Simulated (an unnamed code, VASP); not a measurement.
**C214N: VASP beside the unnamed code**

Aim: how closely do two programs agree when they are given the same cell, functional and k mesh? The cell is taken from a series of runs on this material, whose earlier steps may have relaxed, scaled, displaced or heated it; both programs get it as it stands.

Program: the unnamed code. Level of theory: plane waves, with VASP 6.6.1 beside it; PBE. Results are calculated unless marked as measured.

## 1. Set-up

The cell holds 215 atoms: 214 C and 1 N. Its edges and angles: a = 10.715 Å, b = 10.715 Å, c = 10.715 Å, α = 90.0°, β = 90.0°, γ = 90.0°. It derives from C (C (Fd-3m)). Nearest the centre at fractional (0.375, 0.375, 0.375): N215 at 0.92 Å, C31 at 1.93 Å, C16 at 1.93 Å, C78 at 1.94 Å, C105 at 2.04 Å, C107 at 2.05 Å, C106 at 2.05 Å, C36 at 2.61 Å.

## 2. The unnamed code: single point, PBE

The unnamed code runs on its default PAW (the set named soft_2) files.

With cell and atoms fixed, the geometry can't cause a difference; cores, projectors, grids and the points listed under the comparison can.

File input.yaml:

```yaml
crystal:
  checkpoint: "../qm1_M2.relax_smeared.run"
  host: checkpoint
basis:
  ecutwfc: 420
  xc_grid: 2
hamiltonian:
  xc: pbe
kpoints:
  mp_grid: { grid: [1, 1, 1] }
scf:
  occupations: { method: fermi_dirac, width: 0.01 }
  max_iter: 60
output:
  forces: true
  eigenvalues: true
  charged_corrections: { defect_position: [0.375, 0.375, 0.375] }
checkpoint:
  read: "../qm1_M2.relax_smeared.run"
  write: "../qm1_M2.point_neutral.run"
  compress: false
  write_wavefunctions: false
  write_every: 100000
magnetization:
  spin_polarized: true
  initial_magnetization: 1
  spin_locking: { lock_magnetization: hard }
```

Started as:

```sh
$ dft run input.yaml --threads 12 --pin off --max-ram 56524MiB --backend cuda --events-out ev --progress --plain --runs-dir out
```

Log:

```text
Warning: the atoms were moved onto the symmetric positions of the space group found under crystal.symmetry.tolerance 1.0e-5 (fractional; no operation is sought that the atoms, as they stand in a round, miss by more than twice it, and no atom is moved by as much as it), and the run uses the moved positions. Before a round's move an operation carried an atom to 1.94e-4 Å from where it should land, the largest such dist [...]
[...]
SCF 1 converged in 14 iterations: F = -54049.039522 eV  dr2 = 4.43e-8
[...]
SCF converged after 14 iterations
[...]
```

It took 4.5 s on 1 × NVIDIA GB200 with 12 threads of Arm Neoverse V2, shared host; peak memory 1.4 GiB.

## 3. VASP: single point, PBE

The same cell, functional, mesh and smearing now go to VASP, with its own data sets.

Lines of VASP's logs that name or quote its potential files are left out.

File INCAR:

```
SYSTEM = C214N
PREC = Accurate
ENCUT = 520
EDIFF = 1E-06
NELM = 200
ISMEAR = -1
SIGMA = 0.01
LREAL = Auto
ALGO = Normal
GGA = PE
NBANDS = 581
ISPIN = 2
MAGMOM = 0 -0 -0 -0 -0 -0 -0 -0 0 0 0 0 0 -0 -0 0 0 -0 -0 0 0 -0 -0 -0 0 0 0 0 0 -0 0 -0 0 0 0 0 -0 -0 -0 -0 0 0 0 0.01 0 -0 -0 -0 0 -0 0 -0 0 -0 -0 -0 0 0 0.01 0 0 -0 -0 -0 0 0 0 0 -0 -0 -0 -0 0 0 0 0 0 0 -0 -0 0 0 0 0 -0 -0 -0 -0 0 0 0 0.01 0 -0 -0 -0 0 0 0 0 -0 -0 -0 -0 0.13 0.13 0.13 -0 -0 -0 0 0 0 0 -0 -0 -0 -0 0 0 0.01 0 0 -0 -0 -0 0 0 0 0 -0 -0 -0 -0 0.01 0 0 0 0 0 -0 -0 0 0 -0 -0 0 -0 -0 -0 0 0.01 0 0 0 -0 -0 -0 0 0 0 0 -0 -0 -0 -0 0 0.01 0 0 0 -0 -0 -0 0 0 0 0 -0 -0 -0 -0 0.01 0 0 0 0 -0 0 -0 0 0 0 0 -0 -0 -0 -0 0.01 0 0 0 0 -0 -0 0 0 0 0 0 -0 -0 -0 -0 -0
LORBIT = 11
LWAVE = .FALSE.
LCHARG = .FALSE.
ISIF = 2
NUPDOWN = 1
LASPH = .TRUE.
GGA_COMPAT = .FALSE.
```

File POSCAR:

```
C214N
1.0
   10.7146870143      0.0000000000      0.0000000000
    0.0000000000     10.7146870143      0.0000000000
    0.0000000000      0.0000000000     10.7146870143
C N
214 1
Direct
    0.0000620388      0.9997831723      0.9998721109
    0.9996793699      0.1663021427      0.1663907736
[... 3 atom lines left out ...]
    0.0827462290      0.2494011136      0.2494899110
    0.2496797597      0.0824648509      0.2494885000
    0.2496795654      0.2493998850      0.0825550618
[... 3 atom lines left out ...]
    0.1655459637      0.1652628835      0.3328320594
[... 1 atom line left out ...]
    0.0845555080      0.2501889235      0.5823483124
    0.2504669839      0.0842739409      0.5823487888
    0.2503028621      0.2500291104      0.4125423657
[... 10 atom lines left out ...]
    0.1655471200      0.3327439842      0.1653548430
[... 2 atom lines left out ...]
    0.0845560109      0.5822588328      0.2502780917
    0.2503082093      0.4124512131      0.2501222130
    0.2504678539      0.5822591316      0.0843651185
[... 2 atom lines left out ...]
    0.1685528790      0.3340391372      0.4983659218
    0.1685530740      0.4982772754      0.3341277081
    0.0840419371      0.4164707508      0.4165587839
[... 1 atom line left out ...]
    0.2520883539      0.4176333222      0.5819943994
    0.2520868973      0.5819069153      0.4177226271
[... 33 atom lines left out ...]
    0.3330224416      0.1652607076      0.1653507478
[... 3 atom lines left out ...]
    0.4127320066      0.2500192828      0.2501073516
    0.5825380209      0.0842746332      0.2502782577
    0.5825378560      0.2501893834      0.0843632147
[... 1 atom line left out ...]
    0.3343137264      0.1682703267      0.4983653686
[... 1 atom line left out ...]
    0.4985521164      0.1682721722      0.3341267025
    0.4167454071      0.0837634322      0.4165576117
    0.4179084798      0.2518110420      0.5819921043
[... 1 atom line left out ...]
    0.5821773070      0.2518131333      0.4177200671
[... 9 atom lines left out ...]
    0.3343165232      0.4982769734      0.1683626812
    0.4985524579      0.3340374026      0.1683610951
[... 1 atom line left out ...]
    0.4167461234      0.4164698864      0.0838530088
    0.4179093254      0.5819026298      0.2519014493
    0.5821809784      0.4176333729      0.2518978972
[... 1 atom line left out ...]
    0.3298833175      0.5060321339      0.5061205930
    0.5063072054      0.3296080837      0.5061207000
    0.5063071694      0.5060280448      0.3296987404
    0.4164032084      0.5831045169      0.5831929459
    0.5833818071      0.4161244788      0.5831929483
    0.5833843499      0.5831048992      0.4162119747
    0.3340588039      0.3337815164      0.6658936687
[... 2 atom lines left out ...]
    0.5002589296      0.4999806684      0.6664345350
    0.4170528937      0.4167748032      0.7496455033
[... 11 atom lines left out ...]
    0.3340595618      0.6658041813      0.3338706429
[... 1 atom line left out ...]
    0.5002599331      0.6663461679      0.5000689102
[... 1 atom line left out ...]
    0.4170534480      0.7495564107      0.4168632701
[... 43 atom lines left out ...]
    0.6660800158      0.3337812724      0.3338693363
    0.6666244796      0.4999812181      0.5000694048
[... 38 atom lines left out ...]
    0.3256019819      0.3253150262      0.3254064128
```

File KPOINTS:

```
Automatic mesh
0
Gamma
1 1 1
0 0 0
```

PAW data sets: C and N (PBE family, release 64).

Started as:

```sh
$ export OMP_NUM_THREADS=3
$ mpirun -np 1 vasp_gam
```

Log:

```text
[banner, memory and clock lines left out]
running    1 mpi-ranks, on    1 nodes
[...]
Offloading initialized ...    1 GPUs detected
[...]
LDA part: xc-table for (Slater+PW92), standard interpolation
 POSCAR, INCAR and KPOINTS ok, starting setup
[...]
entering main loop
       N       E                     dE             d eps       ncg     rms          rms(c)
DAV:   1     0.615647637210E+04    0.61565E+04   -0.52439E+05  2324   0.154E+03
DAV:   2    -0.141937645854E+04   -0.75759E+04   -0.70978E+04  3062   0.353E+02
DAV:   3    -0.200039113511E+04   -0.58101E+03   -0.57447E+03  2928   0.929E+01
DAV:   4    -0.201401197880E+04   -0.13621E+02   -0.13549E+02  2896   0.155E+01
[...]
DAV:  26    -0.194667013914E+04   -0.15409E-04   -0.20152E-04  2984   0.111E-02    0.108E-02
DAV:  27    -0.194667013919E+04   -0.50396E-07   -0.18891E-05  2928   0.462E-03    0.582E-03
DAV:  28    -0.194667013898E+04    0.21627E-06   -0.70527E-07  1736   0.897E-04
   1 F= -.19466701E+04 E0= -.19466701E+04  d E =-.208458E-11  mag=     1.0000
```

OUTCAR, selected parts (step 3):

```text
 magnetization (x)
# of ion       s       p       d       tot
------------------------------------------
    1        0.000   0.000   0.000   0.000
    2       -0.000   0.000   0.000   0.000
    3        0.000   0.000   0.000   0.000
    4        0.000   0.000   0.000   0.000
    5       -0.000   0.000   0.000   0.000
    6       -0.000  -0.000   0.000  -0.000
[...]
213       -0.000   0.000   0.000   0.000
  214       -0.000   0.000   0.000   0.000
  215        0.002   0.014   0.000   0.015
--------------------------------------------------
tot          0.077   0.552   0.000   0.629
```

The run ends at a pressure of 0.79 GPa, with forces up to 0.96 eV/Å.

## 4. Comparison

Known differences besides the potentials themselves: VASP starts from the moments at which the unnamed code ended; the cutoff is 420 eV in the unnamed code and 520 eV in VASP (PREC = Accurate, projectors in real space); site moments are counted in spheres of each program's own size. Total energies have different zeros and are not compared.

Compared:

```
                             quantity  unnamed  VASP  difference
total moment, fixed by the input (μB)    1.00   1.00        0.00
                  moment on C107 (μB)    0.13   0.34       -0.21
                  moment on C106 (μB)    0.13   0.34       -0.21
                  moment on C105 (μB)    0.13  -0.21       +0.34
```

Forces on 8 of the 215 atoms, those with the largest forces and the largest differences (eV/Å; atoms numbered as in POSCAR):

```
atom        unnamed x, y, z           VASP x, y, z
 C39  0.119, -0.493, -0.175  0.172, -0.638, -0.189
 C40  0.119, -0.175, -0.493  0.172, -0.189, -0.638
 C86  -0.493, 0.119, -0.175  -0.164, -0.073, 0.000
 C88  -0.175, 0.119, -0.493  -0.140, 0.075, -0.616
C102  -0.493, -0.175, 0.119  -0.164, 0.000, -0.073
C103  -0.175, -0.493, 0.119  -0.140, -0.616, 0.075
C106    0.316, 0.097, 0.316  -0.250, -0.335, 0.864
C107    0.316, 0.316, 0.097  -0.250, 0.864, -0.335
```

The forces differ by 61 meV/Å r.m.s., which is 62.4 % of the r.m.s. force of 0.098 eV/Å (both taken over all components). The two runs ended with unlike total or site moments, perhaps in different magnetic states; the other differences may follow from that, so they don't measure the programs' precision.

## 5. Outcome

```yaml
difference_in_moment_on_c105_single_point_pbe: 0.34 μB
r_m_s_force_difference_single_point_pbe: 61 meV/Å
```

**Reading.** The r.m.s. force difference is 61 meV/Å (single point, PBE), beyond the 12 meV/Å picked in this series as the mark of a large difference. The runs of the single point, PBE pair ended with unlike moments, so it says little about numerical agreement. By the marks of this series, far apart in the single point, PBE pair: the r.m.s. force difference, 61 meV/Å. What causes the difference of the single point, PBE pair stays open here. How closely two codes agree says nothing of how well the functional describes the real material.

[Lines on the potential files, build, host, timing and source positions are cut from VASP's logs without a mark.]

[Logs are printed without paths, hosts, clocks, repeated set-up lines and the standing remarks that a program may print on its own settings, such as how far it seeks lower states.]

[Hosts, paths, dates, database ids (printed as entryN), source tags and the programs' standing remarks are cut or masked in the printed files.]

[VASP runs that did not converge can be left out without a line of their own.]
